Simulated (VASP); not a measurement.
Calculation: PBEsol GGA, VASP's PBE PAW potentials (set 64) (plane waves; VASP 6.6.1).

VASP input:

**POSCAR**
```
ZrPbO3
1
    4.1441566362     0.0000000000     0.0000000000
    0.0000000000     4.1441566362     0.0000000000
    0.0000000000     0.0000000000     4.1441566362
Zr Pb O
1 1 3
Direct
  0.0000000000   0.0000000000   0.0000000000
  0.5000000000   0.5000000000   0.5000000000
  0.5000000000   0.0000000000   0.0000000000
  0.0000000000   0.5000000000   0.0000000000
  0.0000000000   0.0000000000   0.5000000000
```

### INCAR
```
# general
SYSTEM  = ZrPbO3
PREC    = Accurate
ENCUT   = 520
LREAL   = .False.   # projection in real space or not
LASPH   = .True.   # aspherical one-centre terms
NBANDS  = 78

# electronic loop
EDIFF   = 1E-7   # SCF stop (eV)
NELM    = 100
ALGO    = Normal   # blocked Davidson
LMAXMIX = 4   # l cut-off of mixed one-centre charges

# smearing
ISMEAR  = 0
SIGMA   = 0.01   # width (eV)

# functional
GGA     = PS

# output
LWAVE   = .False.
LCHARG  = .False.
NEDOS   = 1001   # DOS grid

# other
LOPTICS = .True.
CSHIFT  = 0.1
```

File KPOINTS:
```
Automatic mesh
0
gamma
7 7 7
```

POTCAR, in this order: Zr_sv Pb_d O (PBE.64 set). Program: vasp_std.

What VASP printed:

### OUTCAR
```
 ion  position               nearest neighbor table
   1  0.000  0.000  0.000-   3 2.07   4 2.07   5 2.07   5 2.07   4 2.07   3 2.07   2 3.59   2 3.59
                             2 3.59   2 3.59   2 3.59   2 3.59   2 3.59   2 3.59
   2  0.500  0.500  0.500-   3 2.93   4 2.93   5 2.93   3 2.93   4 2.93   3 2.93   5 2.93   3 2.93
                             4 2.93   5 2.93   4 2.93   5 2.93   1 3.59   1 3.59   1 3.59   1 3.59
   3  0.500  0.000  0.000-   1 2.07   1 2.07   2 2.93   2 2.93   2 2.93   2 2.93
   4  0.000  0.500  0.000-   1 2.07   1 2.07   2 2.93   2 2.93   2 2.93   2 2.93
   5  0.000  0.000  0.500-   1 2.07   1 2.07   2 2.93   2 2.93   2 2.93   2 2.93
  LATTYP: Found a simple cubic cell.
 ALAT       =     4.1441566362
 Subroutine PRICEL returns:
 Original cell was already a primitive cell.
 Subroutine GETGRP returns: Found 48 space group operations
The static configuration has the point symmetry O_h .
The dynamic configuration has the point symmetry O_h .
 Subroutine INISYM returns: Found 48 space group operations
 Subroutine IBZKPT returns following result:
 Found     20 irreducible k-points:

 Following reciprocal coordinates:
            Coordinates               Weight
  0.000000  0.000000  0.000000      1.000000
  0.142857  0.000000  0.000000      6.000000
  0.285714  0.000000  0.000000      6.000000
  0.428571  0.000000  0.000000      6.000000
  0.142857  0.142857  0.000000     12.000000
  0.285714  0.142857  0.000000     24.000000
  0.428571  0.142857  0.000000     24.000000
  0.285714  0.285714  0.000000     12.000000
  0.428571  0.285714  0.000000     24.000000
  0.428571  0.428571  0.000000     12.000000
  0.142857  0.142857  0.142857      8.000000
  0.285714  0.142857  0.142857     24.000000
  0.428571  0.142857  0.142857     24.000000
  0.285714  0.285714  0.142857     24.000000
  0.428571  0.285714  0.142857     48.000000
  0.428571  0.428571  0.142857     24.000000
  0.285714  0.285714  0.285714      8.000000
  0.428571  0.285714  0.285714     24.000000
  0.428571  0.428571  0.285714     24.000000
  0.428571  0.428571  0.428571      8.000000
   k-points           NKPTS =     20   k-points in BZ     NKDIM =     20   number of bands    NBANDS=     78
   number of dos      NEDOS =   1001   number of ions     NIONS =      5
   total plane-waves  NPLWV =  32768
   dimension x,y,z NGX =    32 NGY =   32 NGZ =   32
   dimension x,y,z NGXF=    64 NGYF=   64 NGZF=   64
   ions per type =               1   1   3
   PREC   = accura    normal or accurate (medium, high low for compatibility)
   ISTART =      0    job   : 0-new  1-cont  2-samecut
   ICHARG =      2    charge: 1-file 2-atom 10-const
   ISPIN  =      1    spin polarized calculation?
   LNONCOLLINEAR =      F non collinear calculations
   LSORBIT =      F    spin-orbit coupling
   INIWAV =      1    electr: 0-lowe 1-rand  2-diag
   ENCUT  =  520.0 eV  38.22 Ry    6.18 a.u.   7.71  7.71  7.71*2*pi/ulx,y,z
   NELM   =    100;   NELMIN=  2; NELMDL= -5     # of ELM steps
   EDIFF  = 0.1E-06   stopping-criterion for ELM
   LREAL  =      F    real-space projection
   NLSPLINE    = F    spline interpolate recip. space projectors
   LMAXMIX     =    4 max onsite mixed and CHGCAR
   VOSKOWN=      0    Vosko Wilk Nusair interpolation
   EDIFFG = 0.1E-05   stopping-criterion for IOM
   NSW    =      0    number of steps for IOM
   NBLOCK =      1;   KBLOCK =      1    inner block; outer block
   IBRION =     -1    ionic relax: 0-MD 1-quasi-New 2-CG
   NFREE  =      0    steps in history (QN), initial steepest desc. (CG)
   ISIF   =      2    stress and relaxation
   ISYM   =      2    0-nonsym 1-usesym 2-fastsym
   TEIN   =    0.0    initial temperature
   TEBEG  =    0.0;   TEEND  =   0.0 temperature during run
   SMASS  =  -3.00    Nose mass-parameter (am)
   PSTRESS=    0.0 pullay stress
   NELECT =      44.0000    total number of electrons
   EFERMI =   0.00;   METHOD = LEGACY
   ISMEAR =     0;   SIGMA  =   0.01  broadening in eV -4-tet -1-fermi 0-gaus
...
```

File OSZICAR:
```
       N       E                     dE             d eps       ncg     rms          rms(c)
DAV:   1     0.453729143390E+03    0.45373E+03   -0.17833E+04  3362   0.648E+02
DAV:   2     0.297590689747E+01   -0.45075E+03   -0.39786E+03  3336   0.227E+02
DAV:   3    -0.468581478610E+02   -0.49834E+02   -0.48030E+02  3608   0.691E+01
DAV:   4    -0.487772411832E+02   -0.19191E+01   -0.19087E+01  4040   0.125E+01
DAV:   5    -0.488115220129E+02   -0.34281E-01   -0.34263E-01  3824   0.170E+00    0.322E+01
DAV:   6    -0.415150089662E+02    0.72965E+01   -0.92536E+00  4592   0.150E+01    0.125E+01
DAV:   7    -0.412069365974E+02    0.30807E+00   -0.10859E+00  3664   0.385E+00    0.102E+01
DAV:   8    -0.411363355053E+02    0.70601E-01   -0.45036E-01  4534   0.368E+00    0.553E+00
DAV:   9    -0.410963889428E+02    0.39947E-01   -0.41780E-02  4544   0.133E+00    0.696E-01
DAV:  10    -0.410958287146E+02    0.56023E-03   -0.41765E-03  4594   0.308E-01    0.109E-01
DAV:  11    -0.410958847085E+02   -0.55994E-04   -0.29469E-04  3672   0.456E-02    0.683E-02
DAV:  12    -0.410958909244E+02   -0.62159E-05   -0.13822E-05  4082   0.167E-02    0.109E-02
DAV:  13    -0.410958928501E+02   -0.19258E-05   -0.16777E-06  4048   0.759E-03    0.244E-03
DAV:  14    -0.410958927933E+02    0.56839E-07   -0.15049E-07  3504   0.212E-03
   1 F= -.41095893E+02 E0= -.41095893E+02  d E =-.485148E-19
 imaginary and real dielectric function
```

OUTCAR:
```
------------------------ aborting loop because EDIFF is reached ----------------------------------------
  FORCE on cell =-STRESS in cart. coord.  units (eV):
  Direction    XX          YY          ZZ          XY          YZ          ZX
  --------------------------------------------------------------------------------------
  Total       -0.0695724     -0.0695724     -0.0695724      0.0000000      0.0000000     -0.0000000
  in kB       -1.5661706     -1.5661706     -1.5661706      0.0000000      0.0000000     -0.0000000
  external PRESSURE =      -1.5661706 kB  Pullay stress =       0.0000000 kB
  volume of cell :       71.17
      direct lattice vectors                 reciprocal lattice vectors
     4.144156636  0.000000000  0.000000000     0.241303620  0.000000000  0.000000000
     0.000000000  4.144156636  0.000000000     0.000000000  0.241303620  0.000000000
     0.000000000  0.000000000  4.144156636     0.000000000  0.000000000  0.241303620
 POSITION                                       TOTAL-FORCE (eV/Angst)
 -----------------------------------------------------------------------------------
      0.00000      0.00000      0.00000         0.000000      0.000000      0.000000
      2.07208      2.07208      2.07208         0.000000      0.000000      0.000000
      2.07208      0.00000      0.00000         0.000000      0.000000      0.000000
      0.00000      2.07208      0.00000         0.000000      0.000000      0.000000
      0.00000      0.00000      2.07208         0.000000      0.000000      0.000000
 -----------------------------------------------------------------------------------
    total drift:                                0.000000      0.000000     -0.000000
  FREE ENERGIE OF THE ION-ELECTRON SYSTEM (eV)
  ---------------------------------------------------
  free  energy   TOTEN  =       -41.0958927933 eV

  energy  without entropy=      -41.0958927933  energy(sigma->0) =      -41.09589279

 plasma frequency squared (from intraband transitions) (eV^2)
  --------------------------------------------------------------------------------------
       0.000      -0.000       0.000
      -0.000       0.000      -0.000
       0.000      -0.000       0.000

 plasma frequency squared (from interband transitions, int dw w eps(2)(w)) (eV^2)
  --------------------------------------------------------------------------------------
     666.171       0.000       0.000       0.000      -0.000      -0.000
       0.000      -0.000     666.171       0.000       0.000       0.000
      -0.000       0.000       0.000      -0.000     666.171       0.000
```
(Selected blocks of OUTCAR.)

The dielectric response may not be converged in the k-mesh; for small gaps it tends to come out too large.

The structure comes from a computed database's ZrPbO3 entry (Pm-3m); this is the high-temperature cubic perovskite phase of lead zirconate, which distorts to an antiferroelectric orthorhombic phase on cooling. It was relaxed first with the cubic symmetry held, so the zero forces follow from symmetry and don't show that the structure is stable.
